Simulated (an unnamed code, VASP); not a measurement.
# Ga2SnSeS2 (Ga2SSe under honeycomb SnS, AB) in two plane-wave programs

Wanted: the spread between two codes on one cell, functional and k mesh. Of the first pair: The structure shown is the start of the unnamed-code relaxation below; VASP solves that cell, so the two are compared at the walk's first step.

Calculated with the unnamed code; plane waves, with VASP 6.6.1 beside it; PBE with D3(BJ).

### 1. The structure

The cell holds 6 atoms: 1 Se, 2 Ga, 2 S and 1 Sn. Cell: a = 3.728 Å, b = 3.728 Å, c = 41.679 Å, α = 90.0°, β = 90.0°, γ = 120.0°. Vacuum lies along c. The height across the vacuum is the one that the program set for its solve, not the one typed.

### 2. The unnamed code: relaxation, PBE with D3(BJ)

The unnamed code runs on its default PAW (the set named soft_2) files.

The two programs are compared at the cell with which this relaxation starts, whose forces are those of its first step.

File input.yaml:

```yaml
crystal:
  lattice:
    - [3.7275, 0.0, 0.0]
    - [-1.86375, 3.2281096926, 0.0]
    - [0.0, 0.0, 26.9396752994]
  atoms:
    - { symbol: Se, position: [0.3333333333, 0.6666666667, 0.3340797504] }
    - { symbol: Ga, position: [0.0, 0.0, 0.3784194757] }
    - { symbol: Ga, position: [0.0, 0.0, 0.468992208] }
    - { symbol: S, position: [0.3333333333, 0.6666666667, 0.5003651733] }
    - { symbol: S, position: [0.0, 0.0, 0.6117250901] }
    - { symbol: Sn, position: [0.6666666667, 0.3333333333, 0.6659202496] }
  periodic: [true, true, false]
kpoints:
  mp_grid: { grid: [9, 9, 1] }
hamiltonian:
  xc: pbe
  dispersion: d3bj
scf:
  occupations: { method: fermi_dirac, width: 0.05 }
relax:
  f_tol: 0.01
  max_steps: 90
  cell: {}
```

Started as:

```
> dft run input.yaml --threads 4 --pin off --max-ram 8192MiB --backend cpu --events-out ev --progress --plain --runs-dir out
```

Numbers of over 12 decimals in the logs are rounded to 6 here.

Output:

```text
Warning: crystal.periodic: the lattice vector that does not repeat stood 0.000° off the slab's normal, 26.940 Å along it as the deck builds it. The run solves the slab on a vector along the normal, 41.679 Å long, with every atom where it was (on the deck's vector they left 18.00 Å outside them, and the widest stretch free of ions among them is 3.00 Å). A fractional position that the run reports is one of the run's ce [...]
crystal.periodic: the lattice vector that does not repeat stood 0.000° off the slab's normal, 26.940 Å along it as the deck builds it. The run solves the slab on a vector along the normal, 41.679 Å long, with every atom where it was (on the deck's vector they left 18.00 Å outside them, and the widest stretch free of ions among them is 3.00 Å). A fractional position that the run reports is one of the run's cell, which [...]
Engine: dft, x86_64-unknown-linux-gnu
Pseudopotentials: kind: paw
Pseudopotential: Se, paw, valence charge 16, recommended cutoff 420 eV (normal), Se.paw
Pseudopotential: Ga, paw, valence charge 13, recommended cutoff 420 eV (normal), Ga.paw
Pseudopotential: S, paw, valence charge 6, recommended cutoff 420 eV (normal), S.paw
Pseudopotential: Sn, paw, valence charge 14, recommended cutoff 420 eV (normal), Sn.paw
Functional definition: PBE
  parameter kappa = 0.804
  parameter beta = 0.066725
  exchange = pbe_x(kappa = kappa, mu = beta*pi^2/3)
  correlation = pbe_c(beta = beta)
Crystal: 6 atoms, lattice volume = 501.518 Å³
Basis set: ecut = 420 eV, 9835 PW (Γ), exchange–correlation on 50×50×576 points (8 copies of the dense FFT grid, shifted against one another)
Bands: 41, of which v1, the nominal top of the filled ones, is band 34 counted from 1 (33 counted from 0)
Symmetry: 6 space group operations
Space group: P3m1 (ITA 156), of the structure as read, at distance tolerance 7.9e-5 Å
k-points: 12 of 81 (time reversal used)
Non-local potential: Se, projectors of the file, l = 0: 2, l = 1: 2, l = 2: 3, l = 3: 1
Non-local potential: Ga, projectors of the file, l = 0: 2, l = 1: 2, l = 2: 3, l = 3: 1
Non-local potential: S, projectors of the file, l = 0: 2, l = 1: 2, l = 2: 2
Non-local potential: Sn, projectors of the file, l = 0: 2, l = 1: 2, l = 2: 2, l = 3: 2
PAW form: soft (Blöchl's): semilocal exchange-correlation on the pseudo side does not see the compensation charge
PAW one-centre angular grid: Se, 590 points (default); XC on 64 Gauss nodes
PAW one-centre angular grid: Ga, 590 points (default); XC on 64 Gauss nodes
PAW one-centre angular grid: S, 110 points (default); XC on 64 Gauss nodes
[...]
Crystal: 6 atoms, lattice volume = 491.792 Å³
iter 1 solved again at ethr=1.68e-5 eV; its pass at ethr=3.10e-3 eV (dr2=1.14e-2 eV) is discarded
SCF iter   1: F=—  HF=-20867.960966 eV  |F-HF|=—  |Δ(HF+E_count)|=         —  Δρ=2.01e-3  dr2=1.18e-2  ethr=1.68e-5  ⟨swp⟩=2.8  Hψ=2885  notcnv=0
preconditioner: auto → Resta (q_TF=auto, 1.962 Å⁻¹)  ε∞=1.7  [insulator: Δε(μ)=1.628 eV  Ē_g=14.841 eV  σ=0.050 eV  W_gap=1.00  n_scr=26 (ndim 8)  ℏωp=12.8 eV  f_vac=0.684  D(μ)=0.00/eV (n_scr^D=0)  ε∞_Penn≈1.7  vacuum switching on, ρ_ref=1.6e-2 e/Å³]
SCF iter   2: F=—  HF=-20867.960579 eV  |F-HF|=—  |Δ(HF+E_count)|=   3.87e-4  Δρ=1.03e-3  dr2=7.21e-3  ethr=1.68e-5  ⟨swp⟩=3.1  Hψ=874  notcnv=0  defer=2
SCF iter   3: F=—  HF=-20867.960814 eV  |F-HF|=—  |Δ(HF+E_count)|=   2.35e-4  Δρ=7.43e-4  dr2=8.33e-3  ethr=1.06e-5  ⟨swp⟩=3.6  Hψ=843  notcnv=0  defer=2
SCF iter   4: F=—  HF=-20867.959923 eV  |F-HF|=—  |Δ(HF+E_count)|=   8.91e-4  Δρ=8.36e-5  dr2=6.96e-5  ethr=1.06e-5  ⟨swp⟩=2.1  Hψ=682  notcnv=0  defer=5
SCF iter   5: F=—  HF=-20867.959988 eV  |F-HF|=—  |Δ(HF+E_count)|=   6.51e-5  Δρ=4.87e-5  dr2=9.47e-5  ethr=1.02e-7  ⟨swp⟩=3.3  Hψ=975  notcnv=0  defer=7
SCF iter   6: F=—  HF=-20867.959979 eV  |F-HF|=—  |Δ(HF+E_count)|=   8.87e-6  Δρ=2.33e-5  dr2=3.28e-6  ethr=1.02e-7  ⟨swp⟩=2.1  Hψ=547  notcnv=0  defer=7
SCF iter   7: F=—  HF=-20867.959980 eV  |F-HF|=—  |Δ(HF+E_count)|=   8.10e-7  Δρ=9.71e-6  dr2=7.13e-7  ethr=4.82e-9  ⟨swp⟩=2.7  Hψ=880  notcnv=0  defer=7
SCF iter   8: F=-20867.959980 eV  HF=-20867.959980 eV  |F-HF|=4.83e-8  |Δ(HF+E_count)|=   7.71e-8  Δρ=2.92e-6  dr2=8.46e-8  ethr=8.82e-10  ⟨swp⟩=6.1  Hψ=2067  notcnv=0
SCF 4 converged in 8 iterations: F = -20867.959980 eV  dr2 = 8.46e-8
relax step   4: F+E_penalty+E_count = -20867.95998006 eV  Δ(F+E_penalty+E_count) = -4.235e-3 eV  max|allowed force component| = 1.848e-2 eV/Å  Δτ_max = 0.0755 Å  P = +0.043 N/m  Ω = 491.792 Å³  energy of the carried Pulay correction = +5.502e-4 eV  fix = [c, alpha, beta]  reactions: c +0.000 N/m  (8 SCF iters, dr2 threshold 6.00e-7 eV, accepted)
[...]
relax step   5: F+E_penalty+E_count = -20867.96010456 eV  Δ(F+E_penalty+E_count) = -1.245e-4 eV  max|allowed force component| = 9.768e-3 eV/Å  Δτ_max = 0.0195 Å  P = +0.031 N/m  Ω = 491.900 Å³  energy of the carried Pulay correction = +5.440e-4 eV  fix = [c, alpha, beta]  reactions: c +0.000 N/m  (8 SCF iters, dr2 threshold 2.14e-8 eV, accepted)
[...]
relax step   6: F+E_penalty+E_count = -20867.95957551 eV  Δ(F+E_penalty+E_count) = +5.290e-4 eV  max|allowed force component| = 9.778e-3 eV/Å  Δτ_max = 0.0000 Å  P = +0.030 N/m  Ω = 491.900 Å³  fix = [c, alpha, beta]  reactions: c +0.000 N/m  stress off target by 3.02e-2 N/m on what of the cell is left free  SCF on the basis re-selected at this cell (its energy is not comparable with the rows above)  (8 SCF iters)
basis re-selected at this cell: Δ(F+E_penalty+E_count) = +5.290e-4 eV, ΔP = -0.001 N/m vs the last step (what re-selecting the basis moved, of the pressure what is left beyond the Pulay correction that the steps carried, after the strain that the cell walked since its last selection, with what the two solves' SCF thresholds leave and, on support functions, any second-order correction that the steps lacked; it is no m [...]
SCF converged after 8 iterations
Free energy (F): -20867.959576 eV
Harris-Foulkes:  -20867.959576 eV  (|F-HF|=1.60e-10)
Internal energy: -20867.959575 eV  (E = F + TS)
E sigma→0 (E₀):  -20867.959575 eV
Entropy (-TS):   -0.000000 eV (-0.000 meV/atom)
Fermi energy:    -4.496699 eV
--- Per-component energies (eV) ---
  E_band       = -1468.967170
  E_kinetic    = 747.525840
  E_local      = -236391.054749  (includes V_loc(G=0)·N_el)
  E_nonlocal   = 278.950921
  E_hartree    = 117672.996090
  E_xc         = -818.151619
  E_vxc        = -483.356130  (∫ρ·V_xc dr)
  E_paw        = -11224.880773  (= ΣΔE_a)
  E_vpaw       = -967.024044  (= ΣTr[D̂ρ^β])
  E_aug_tail   = -0.000797  (compensation charges beyond the density's cutoff)
  E_ewald      = 108868.096475
  E_disp       = -1.440963  (pairwise vdW)
  E_smearing   = -0.000000  (= −TS)
  E_closure    = 0.000000  (closes the sum)
  Σ components = -20867.959576   (vs F -20867.959576, Δ=0.00e0)
--- Forces (eV/Å), atoms counted from 1 ---
  atom   1  Se     0.00000000    -0.00000000     0.00231580
  atom   2  Ga     0.00000000     0.00000000     0.00416211
  atom   3  Ga     0.00000000     0.00000000    -0.00977767
  atom   4  S      0.00000000    -0.00000000     0.00256041
  atom   5  S     -0.00000000    -0.00000000     0.00099718
  atom   6  Sn     0.00000000     0.00000000    -0.00025803
  max |Σ_I F_I| component: 1.90e-7 eV/Å
--- 2D stress c σ (N/m, compression-positive) ---
        0.030217      -0.000000      -0.000000
       -0.000000       0.030217       0.000000
       -0.000000       0.000000       0.000000
  P = ½ c Tr σ = 0.0302 N/m
--- Relaxed structure (5 steps of the walk, 5 accepted, 1 SCFs on fresh bases) ---
  F+E_penalty+E_count = -20867.95957551 eV   max|allowed force component| = 9.778e-3 eV/Å   (the final SCF, on the basis selected at the relaxed cell)
  cell:  # Å, volume = 491.8996 Å³
    - [3.691582, -2.658499819217984e-18, 0]
    - [-1.845791, 3.197003, 0]
    - [0, 0, 41.679351]
  atoms:
    - { symbol: Se, position: [0.333333, 0.666667, 0.212854] }
    - { symbol: Ga, position: [4.934324553979339e-17, -9.251858538569896e-17, 0.242052] }
    - { symbol: Ga, position: [4.934324553979339e-17, -9.251858538569896e-17, 0.300786] }
    - { symbol: S, position: [0.333333, 0.666667, 0.325738] }
    - { symbol: S, position: [4.934324553979339e-17, -9.251858538569896e-17, 0.397997] }
    - { symbol: Sn, position: [0.666667, 0.333333, 0.433463] }
```

Elapsed: 29 s, on 4 threads of Intel Xeon Platinum 8488C (Sapphire Rapids), shared host; peak memory 1.1 GiB.

### 3. VASP: single point, PBE with D3(BJ), start cell, pair 1

The same cell, functional, mesh and smearing now go to VASP, with its own data sets.

Lines of VASP's logs that name or quote its potential files are left out.

File INCAR:

```
SYSTEM = Ga2SnSeS2
PREC = Accurate
ENCUT = 400
EDIFF = 1E-06
NELM = 120
ISMEAR = -1
SIGMA = 0.05
LREAL = .FALSE.
ALGO = Normal
GGA = PE
IVDW = 12
NBANDS = 35
LORBIT = 11
LWAVE = .FALSE.
LCHARG = .FALSE.
ISIF = 2
LDIPOL = .TRUE.
IDIPOL = 3
DIPOL = 0.5 0.5 0.318
LVHAR = .TRUE.
LASPH = .TRUE.
GGA_COMPAT = .FALSE.
EFERMI = MIDGAP
NELMDL = -8
KPAR = 2
```

File POSCAR:

```
Ga2SnSeS2
1.0
    3.7275000000      0.0000000000      0.0000000000
   -1.8637500000      3.2281100000      0.0000000000
    0.0000000000      0.0000000000     41.6793510000
Se Ga S Sn
1 2 2 1
Direct
    0.3333332817      0.6666665634      0.2159342644
    0.0000000000      0.0000000000      0.2445934919
    0.0000000000      0.0000000000      0.3031356702
    0.3333332817      0.6666665634      0.3234137451
    0.0000000000      0.0000000000      0.3953918332
    0.6666667183      0.3333334366      0.4304211695
```

File KPOINTS:

```
Automatic mesh
0
Gamma
9 9 1
0 0 0
```

The projector-augmented-wave data sets are Se, Ga_d, S and Sn_d (PBE family, release 64).

Started as:

```
> mpirun -np 2 vasp_std
```

Output:

```text
[banner, memory and clock lines left out]
running    2 mpi-ranks, on    1 nodes
 distrk:  each k-point on    1 cores,    2 groups
 distr:  one band on    1 cores,    1 groups

 POSCAR found type information on POSCAR SeGaS Sn
 POSCAR found :  4 types and       6 ions
 LDA part: xc-table for (Slater+PW92), standard interpolation
 POSCAR, INCAR and KPOINTS ok, starting setup
 FFT: planning ... GRIDC
 FFT: planning ... GRID_SOFT
 FFT: planning ... GRID
 WAVECAR not read
 entering main loop
       N       E                     dE             d eps       ncg     rms          rms(c)
DAV:   1     0.412614851776E+03    0.41261E+03   -0.22796E+04  1040   0.123E+03
DAV:   2     0.315239183895E+02   -0.38109E+03   -0.37364E+03  1055   0.302E+02
DAV:   3    -0.221735050411E+02   -0.53697E+02   -0.53118E+02  1036   0.124E+02
DAV:   4    -0.250925425123E+02   -0.29190E+01   -0.29085E+01  1231   0.321E+01
DAV:   5    -0.251402323736E+02   -0.47690E-01   -0.47653E-01  1229   0.400E+00
DAV:   6    -0.251415403486E+02   -0.13080E-02   -0.13077E-02  1264   0.616E-01
DAV:   7    -0.251415762562E+02   -0.35908E-04   -0.35905E-04  1208   0.104E-01
DAV:   8    -0.251415778565E+02   -0.16003E-05   -0.15998E-05  1216   0.200E-02    0.946E+00
DAV:   9    -0.243359769834E+02    0.80560E+00   -0.19896E+00  1132   0.190E+01    0.646E+00
DAV:  10    -0.243031519470E+02    0.32825E-01   -0.99181E-01   951   0.566E+00    0.144E+00
DAV:  11    -0.243012369004E+02    0.19150E-02   -0.13568E-01  1080   0.398E+00    0.915E-01
DAV:  12    -0.243019906863E+02   -0.75379E-03   -0.22581E-02  1068   0.867E-01    0.321E-01
DAV:  13    -0.243009759983E+02    0.10147E-02   -0.37671E-03  1098   0.665E-01    0.211E-01
DAV:  14    -0.243009831025E+02   -0.71042E-05   -0.25733E-03  1009   0.386E-01    0.770E-02
[...]
DAV:  21    -0.243011943123E+02   -0.54306E-04   -0.32793E-06   707   0.515E-03    0.281E-03
DAV:  22    -0.243012282492E+02   -0.33937E-04   -0.12798E-06   693   0.540E-03    0.108E-03
DAV:  23    -0.243012431358E+02   -0.14887E-04   -0.34596E-07   690   0.249E-03    0.927E-04
DAV:  24    -0.243012528729E+02   -0.97371E-05   -0.11186E-07   621   0.240E-03    0.432E-04
DAV:  25    -0.243012602868E+02   -0.74140E-05   -0.12851E-07   640   0.116E-03    0.380E-04
DAV:  26    -0.243012617430E+02   -0.14561E-05   -0.12419E-08   565   0.703E-04    0.223E-04
DAV:  27    -0.243012639001E+02   -0.21571E-05   -0.37547E-08   588   0.618E-04    0.169E-04
DAV:  28    -0.243012640619E+02   -0.16184E-06   -0.38367E-09   539   0.405E-04
   1 F= -.25748772E+02 E0= -.25748771E+02  d E =-.267057E-05
```

(Continued in part 2 of 2.)

[Lines on the potential files, build, host, timing and source positions are cut from VASP's logs without a mark.]

[Logs are printed without paths, hosts, clocks, repeated set-up lines and the standing remarks that a program may print on its own settings, such as how far it seeks lower states.]

[Hosts, paths, dates, database ids (printed as entryN), source tags and the programs' standing remarks are cut or masked in the printed files.]

[VASP runs that did not converge can be left out without a line of their own.]
